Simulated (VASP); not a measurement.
# YCoO3 (Pm-3m) in VASP: single point with r2SCAN

Aim: the single point of YCoO3 with r2SCAN.

All numbers are computed with VASP 6.6.1; they aren't measurements. Logs are shortened: lines on timing, memory, paths and dates and some standing lists are left out, and cuts for length are marked.

### 1 The cell of the first run

Symmetry: Pm-3m, No. 221, cubic system. Conventional cell: a = 3.911 Å, b = 3.911 Å, c = 3.911 Å, α = 90.00°, β = 90.00°, γ = 90.00°. Within 2.6 Å of Co (site symmetry m-3m) lie 6 O at 1.96 Å. Within 2.6 Å of O (site symmetry 4/mmm) lie 2 Co at 1.96 Å. Within 3.6 Å of Y (site symmetry m-3m) lie 12 O at 2.77 Å and 8 Co at 3.39 Å.

### 2 Single point, r2SCAN

POSCAR reads:

```
YCoO3
1.0
    3.9105007400      0.0000000000      0.0000000000
    0.0000000000      3.9105007400      0.0000000000
    0.0000000000      0.0000000000      3.9105007400
Co O Y
1 3 1
Direct
    0.0000000000      0.0000000000      0.0000000000
    0.5000000000      0.0000000000      0.0000000000
    0.0000000000      0.5000000000      0.0000000000
    0.0000000000      0.0000000000      0.5000000000
    0.5000000000      0.5000000000      0.5000000000
```

INCAR.step1 reads:

```
SYSTEM = YCoO3
PREC = Accurate
ENCUT = 660
ISMEAR = -1
SIGMA = 0.0326
LREAL = .False.
LASPH = .True.
NELM = 120
NBANDS = 27
GGA = PE
ALGO = Normal
EDIFF = 1E-5
LWAVE = .True.
LCHARG = .False.
GGA_COMPAT = .False.
```

INCAR.step2 reads:

```
SYSTEM = YCoO3
PREC = Accurate
ENCUT = 660
EDIFF = 1E-6
ISMEAR = -1
SIGMA = 0.0326
LREAL = .False.
LASPH = .True.
NELM = 120
ALGO = Normal
ISIF = 2
LWAVE = .False.
LCHARG = .False.
METAGGA = R2SCAN
LMIXTAU = .True.
NBANDS = 27
ISTART = 1
GGA_COMPAT = .False.
```

KPOINTS reads:

```
regular mesh
0
Gamma
  6 6 6
  0 0 0
```

Potentials or basis: VASP PAW PBE potentials, release 64 (Co, O, Y_sv).

Started as:

```bash
cat potpaw_PBE.64/Co/POTCAR potpaw_PBE.64/O/POTCAR potpaw_PBE.64/Y_sv/POTCAR > POTCAR
cp INCAR.step1 INCAR
mpirun -np 1 vasp_std > vasp.out
cp INCAR.step2 INCAR
mpirun -np 1 vasp_std > vasp.out
```

OUTCAR:

```text
SYSTEM = YCoO3
   PREC = Accurate
   ENCUT = 660
   EDIFF = 1E-6
   ISMEAR = -1
   LREAL = .False.
   LASPH = .True.
   NELM = 120
   ISIF = 2
   METAGGA = R2SCAN
   ISTART = 1

 ion  position               nearest neighbor table
   1  0.000  0.000  0.000-   2 1.96   3 1.96   4 1.96   4 1.96   3 1.96   2 1.96   5 3.39   5 3.39
                             5 3.39   5 3.39   5 3.39   5 3.39   5 3.39   5 3.39
   2  0.500  0.000  0.000-   1 1.96   1 1.96   5 2.77   5 2.77   5 2.77   5 2.77
   3  0.000  0.500  0.000-   1 1.96   1 1.96   5 2.77   5 2.77   5 2.77   5 2.77
   4  0.000  0.000  0.500-   1 1.96   1 1.96   5 2.77   5 2.77   5 2.77   5 2.77
   5  0.500  0.500  0.500-   2 2.77   3 2.77   4 2.77   2 2.77   3 2.77   2 2.77   4 2.77   2 2.77
                             3 2.77   4 2.77   3 2.77   4 2.77   1 3.39   1 3.39   1 3.39   1 3.39

  LATTYP: Found a simple cubic cell.
 ALAT       =     3.9105007400

  Lattice vectors:

 A1 = (   3.9105007400,   0.0000000000,   0.0000000000)
 A2 = (   0.0000000000,   3.9105007400,   0.0000000000)
 A3 = (   0.0000000000,   0.0000000000,   3.9105007400)

Analysis of symmetry for initial positions (statically):
=====================================================================
 Subroutine PRICEL returns:
 Original cell was already a primitive cell.

 Routine SETGRP: Setting up the symmetry group for a
 simple cubic supercell.

 Subroutine GETGRP returns: Found 48 space group operations
 (whereof 48 operations were pure point group operations)
 out of a pool of 48 trial point group operations.

The static configuration has the point symmetry O_h .

Analysis of symmetry for dynamics (positions and initial velocities):
=====================================================================
 Subroutine PRICEL returns:
 Original cell was already a primitive cell.

 Routine SETGRP: Setting up the symmetry group for a
 simple cubic supercell.

 Subroutine GETGRP returns: Found 48 space group operations
 (whereof 48 operations were pure point group operations)
 out of a pool of 48 trial point group operations.

The dynamic configuration has the point symmetry O_h .

 Subroutine INISYM returns: Found 48 space group operations
 (whereof 48 operations are pure point group operations),
 and found     1 'primitive' translations

----------------------------------------------------------------------------------------

                                     Primitive cell

  volume of cell :      59.7994

  direct lattice vectors                    reciprocal lattice vectors
     3.910500740  0.000000000  0.000000000     0.255721726  0.000000000  0.000000000
     0.000000000  3.910500740  0.000000000     0.000000000  0.255721726  0.000000000
     0.000000000  0.000000000  3.910500740     0.000000000  0.000000000  0.255721726

  length of vectors
     3.910500740  3.910500740  3.910500740     0.255721726  0.255721726  0.255721726

  position of ions in fractional coordinates (direct lattice)
     0.000000000  0.000000000  0.000000000
     0.500000000  0.000000000  0.000000000
     0.000000000  0.500000000  0.000000000
     0.000000000  0.000000000  0.500000000
     0.500000000  0.500000000  0.500000000

  ion indices of the primitive-cell ions
   primitive index   ion index
                 1           1
                 2           2
                 3           3
                 4           4
                 5           5

----------------------------------------------------------------------------------------

 KPOINTS: regular mesh

Automatic generation of k-mesh.
 Grid dimensions read from file:
 generate k-points for:    6    6    6

 Generating k-lattice:

  Cartesian coordinates                     Fractional coordinates (reciprocal lattice)
     0.042620288  0.000000000  0.000000000     0.166666667  0.000000000  0.000000000
     0.000000000  0.042620288  0.000000000     0.000000000  0.166666667  0.000000000
     0.000000000  0.000000000  0.042620288     0.000000000  0.000000000  0.166666667

  Length of vectors
     0.042620288  0.042620288  0.042620288

  Shift w.r.t. Gamma in fractional coordinates (k-lattice)
     0.000000000  0.000000000  0.000000000

 Subroutine IBZKPT returns following result:
 ===========================================

 Found     20 irreducible k-points:

 Following reciprocal coordinates:
            Coordinates               Weight
  0.000000  0.000000  0.000000      1.000000
  0.166667  0.000000  0.000000      6.000000
  0.333333  0.000000  0.000000      6.000000
  0.500000  0.000000  0.000000      3.000000
  0.166667  0.166667  0.000000     12.000000
  0.333333  0.166667  0.000000     24.000000
[... 12 lines left out ...]
  0.500000  0.500000  0.333333      6.000000
  0.500000  0.500000  0.500000      1.000000
   k-points           NKPTS =     20   k-points in BZ     NKDIM =     20   number of bands    NBANDS=     27
   number of dos      NEDOS =    301   number of ions     NIONS =      5
   total plane-waves  NPLWV =  46656
   dimension x,y,z NGX =    36 NGY =   36 NGZ =   36
   dimension x,y,z NGXF=    72 NGYF=   72 NGZF=   72
   ions per type =               1   3   1
   NGX,Y,Z   is equivalent  to a cutoff of  15.30, 15.30, 15.30 a.u.
   NGXF,Y,Z  is equivalent  to a cutoff of  30.61, 30.61, 30.61 a.u.
 SYSTEM =  YCoO3
   PREC   = accura    normal or accurate (medium, high low for compatibility)
   ISTART =      1    job   : 0-new  1-cont  2-samecut
   ICHARG =      0    charge: 1-file 2-atom 10-const
   ISPIN  =      1    spin polarized calculation?
   LNONCOLLINEAR =      F non collinear calculations
   LSORBIT =      F    spin-orbit coupling
   LASPH  =      T    aspherical Exc in radial PAW
   ENCUT  =  660.0 eV  48.51 Ry    6.96 a.u.   8.19  8.19  8.19*2*pi/ulx,y,z
   NELM   =    120;   NELMIN=  2; NELMDL=  0     # of ELM steps
   EDIFF  = 0.1E-05   stopping-criterion for ELM
   LREAL  =      F    real-space projection
   EDIFFG = 0.1E-04   stopping-criterion for IOM
   NSW    =      0    number of steps for IOM
   IBRION =     -1    ionic relax: 0-MD 1-quasi-New 2-CG
   NFREE  =      0    steps in history (QN), initial steepest desc. (CG)
   ISIF   =      2    stress and relaxation
   ISYM   =      2    0-nonsym 1-usesym 2-fastsym
   POTIM  = 0.5000    time-step for ionic-motion
   TEBEG  =    0.0;   TEEND  =   0.0 temperature during run
   PSTRESS=    0.0 pullay stress
   NELECT =      38.0000    total number of electrons
   NUPDOWN=      -1.0000    fix difference up-down
   EMIN   =  10.00;   EMAX   =-10.00  energy-range for DOS
   EFERMI =   0.00;   METHOD = LEGACY
   ISMEAR =    -1;   SIGMA  =   0.03  broadening in eV -4-tet -1-fermi 0-gaus
   EFERMI_NEDOS =   21; number of points for ismear=-14 and -15
   IALGO  =     38    algorithm
   IMIX   =      4    mixing-type and parameters
     AMIX     =   0.40;   BMIX     =  1.00
     AMIX_MAG =   1.60;   BMIX_MAG =  1.00
  volume/ion in A,a.u.               =      11.96        80.71
  Fermi-wavevector in a.u.,A,eV,Ry     =   1.407463  2.659719 26.952490  1.980952
  Thomas-Fermi vector in A             =   2.529720
   LORBIT       =      0    0 simple, 1 ext, 2 COOP (PROOUT), +10 PAW based schemes
   METAGGA = R2SCAN    functional components
   LHFCALC =     F    Hartree Fock is set to
   AEXX    =    0.0000 exact exchange contribution
   IVDW    =     0    specifies the selected vdW correction
   LEPSILON=     F    determine dielectric tensor
   LRPA    =     F    only Hartree local field effects (RPA)
 non-spin polarized calculation
  energy-cutoff  :      660.00
  volume of cell :       59.80
 maximum number of plane-waves:      2325
 NGX is ok and might be reduce to    36
   NGX = 17   NGY = 17   NGZ = 17

 number of electron      38.0000009 magnetization

 Free energy of the ion-electron system (eV)
  ---------------------------------------------------
  ext. energy  EPLUGINS =         0.00000000
  ---------------------------------------------------
  free energy    TOTEN  =       -62.51982997 eV

  energy without entropy =      -62.51953707  energy(sigma->0) =      -62.51968352

 E-fermi :   4.3287     XC(G=0): -11.9282

 val. band max:        4.1480572284   @ k =   0.5000   0.5000   0.5000
 cond. band min:       4.5012223799   @ k =   0.0000   0.0000   0.0000
 fundamental gap:      0.3531651516
 Fermi energy:         4.3287055082

 k-point     1 :       0.0000    0.0000    0.0000
  band No.  band energies     occupation
      1     -39.9586      2.00000
      2     -19.0863      2.00000
      3     -19.0863      2.00000
      4     -19.0863      2.00000
      5     -15.1278      2.00000
      6     -13.5877      2.00000
[... 19 lines left out ...]
     26       8.8271      0.00000
     27       8.8271      0.00000

 k-point     2 :       0.1667    0.0000    0.0000
  band No.  band energies     occupation
      1     -39.9569      2.00000
      2     -19.1491      2.00000
      3     -19.0824      2.00000
      4     -19.0824      2.00000
      5     -14.9811      2.00000
      6     -13.6228      2.00000
[... 19 lines left out ...]
     26       9.1884      0.00000
     27       9.4106      0.00000

 k-point     3 :       0.3333    0.0000    0.0000
  band No.  band energies     occupation
      1     -39.9533      2.00000
      2     -19.2684      2.00000
      3     -19.0746      2.00000
      4     -19.0746      2.00000
      5     -14.6286      2.00000
      6     -13.7591      2.00000
[... 19 lines left out ...]
     26       9.9305      0.00000
     27      10.9775      0.00000

 k-point     4 :       0.5000    0.0000    0.0000
  band No.  band energies     occupation
      1     -39.9516      2.00000
      2     -19.3253      2.00000
      3     -19.0707      2.00000
      4     -19.0707      2.00000
      5     -14.3589      2.00000
      6     -13.9240      2.00000
[... 19 lines left out ...]
     26      10.3198      0.00000
     27      12.8507      0.00000
[... 396 lines left out ...]
      4     -19.1520      2.00000
      5     -14.0023      2.00000
      6     -13.8130      2.00000
[... 19 lines left out ...]
     26       9.9332      0.00000
     27      12.9808      0.00000

 k-point    19 :       0.5000    0.5000    0.3333
  band No.  band energies     occupation
      1     -39.9402      2.00000
      2     -19.1956      2.00000
      3     -19.1956      2.00000
      4     -19.1484      2.00000
      5     -13.9296      2.00000
      6     -13.8261      2.00000
[... 19 lines left out ...]
     26       9.8865      0.00000
     27      12.6510      0.00000

 k-point    20 :       0.5000    0.5000    0.5000
  band No.  band energies     occupation
      1     -39.9386      2.00000
      2     -19.1790      2.00000
      3     -19.1790      2.00000
      4     -19.1790      2.00000
      5     -13.8592      2.00000
      6     -13.8592      2.00000
[... 19 lines left out ...]
     26       9.7672      0.00000
     27      12.2560      0.00000

------------------------ aborting loop because EDIFF is reached ----------------------------------------

  FORCE on cell =-STRESS in cart. coord.  units (eV):
  Direction    XX          YY          ZZ          XY          YZ          ZX
  --------------------------------------------------------------------------------------
  -------------------------------------------------------------------------------------
  Total      -10.1406503    -10.1406503    -10.1406503      0.0000000      0.0000000     -0.0000000
  in kB     -271.6935152   -271.6935152   -271.6935152      0.0000000      0.0000000     -0.0000000
  external PRESSURE =    -271.6935152 kB  Pullay stress =       0.0000000 kB

 VOLUME and BASIS-vectors are now :
 -----------------------------------------------------------------------------
  energy-cutoff  :      660.00
  volume of cell :       59.80
      direct lattice vectors                 reciprocal lattice vectors
     3.910500740  0.000000000  0.000000000     0.255721726  0.000000000  0.000000000
     0.000000000  3.910500740  0.000000000     0.000000000  0.255721726  0.000000000
     0.000000000  0.000000000  3.910500740     0.000000000  0.000000000  0.255721726

 POSITION                                       TOTAL-FORCE (eV/Angst)
 -----------------------------------------------------------------------------------
      0.00000      0.00000      0.00000         0.000000      0.000000      0.000000
      1.95525      0.00000      0.00000         0.000000      0.000000      0.000000
      0.00000      1.95525      0.00000         0.000000      0.000000      0.000000
      0.00000      0.00000      1.95525         0.000000      0.000000      0.000000
      1.95525      1.95525      1.95525         0.000000      0.000000      0.000000
 -----------------------------------------------------------------------------------
    total drift:                                0.000000      0.000000     -0.000000

  FREE ENERGIE OF THE ION-ELECTRON SYSTEM (eV)
  ---------------------------------------------------
  free  energy   TOTEN  =       -62.5198299662 eV

  energy  without entropy=      -62.5195370747  energy(sigma->0) =      -62.51968352
```

It took 2.2 min on 1 thread of Intel Xeon 8481C, shared host; peak memory 0.26 GiB.

Results:

| Item | Value |
| --- | --- |
| Free energy | -62.5198 eV |
| Pressure | -27.2 GPa |
| Band gap on the k mesh | 0.35 eV (least direct gap 0.37 eV) |

Levels at points of the mesh, in eV from the valence-band top:
```tsv
k point	band 16	band 17	band 18	band 19	band 20	band 21	band 22	band 23
(0.00, 0.00, 0.00)	-1.59	-1.02	-1.02	-1.02	0.35	0.35	2.84	2.84
(0.50, 0.00, 0.00)	-1.50	-1.50	0.00	0.00	0.37	2.15	4.53	4.69
(0.50, 0.50, 0.00)	-0.72	-0.25	-0.18	-0.18	1.09	4.00	4.79	5.02
(0.50, 0.50, 0.50)	-0.56	0.00	0.00	0.00	4.00	4.00	4.22	4.22
```

Caveat: the cell stands under tension; the PAW data sets were made with another functional, which shifts forces and pressure a little; the run has no spin polarisation. Spin polarisation is off, so any magnetic state and its effect on volume and gap are missing.
